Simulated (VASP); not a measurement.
Given:

```
CELL_PARAMETERS angstrom
     -3.12211     5.76227     3.00176
      3.12211    -5.76227     3.00176
      3.12211     5.76227    -3.00176
ATOMIC_POSITIONS crystal
  Be 0.25000 0.25000 0.00000
  Be 0.75000 0.75000 0.00000
  I  0.61565 0.28642 0.90207
  I  0.38435 0.71358 0.09793
  I  0.88435 0.78642 0.67078
  I  0.11565 0.21358 0.32922
```

Computed with PBEsol GGA, VASP's PBE PAW potentials (set 64) (plane waves; VASP 6.6.1). Numerical set-up: 400 eV cut-off, 6×6×6 Γ-centred mesh, tetrahedra with Blöchl corrections, potentials Be I.

The cores are frozen, which limits the accuracy of field gradients. Without a dispersion term in the relaxation, distances and binding between the weakly bound layers, chains or molecules are unreliable, and so is what depends on them.

Give the principal components of the electric field gradient (V/Å²) and the asymmetry η at each nucleus, with |Vzz| ≥ |Vxx| ≥ |Vyy| and η = (Vyy − Vxx)/Vzz.

| atom | Vxx | Vyy | Vzz | η |
|---|---|---|---|---|
| Be1 | -0.1 | -0.1 | 0.2 | - |
| Be2 | -0.1 | -0.1 | 0.2 | - |
| I3 | 194.2 | 154.4 | -348.6 | 0.11 |
| I4 | 194.2 | 154.4 | -348.6 | 0.11 |
| I5 | 194.2 | 154.4 | -348.6 | 0.11 |
| I6 | 194.2 | 154.4 | -348.6 | 0.11 |

The structure comes from a computed database's BeI2 entry (Ibam). It was relaxed first.
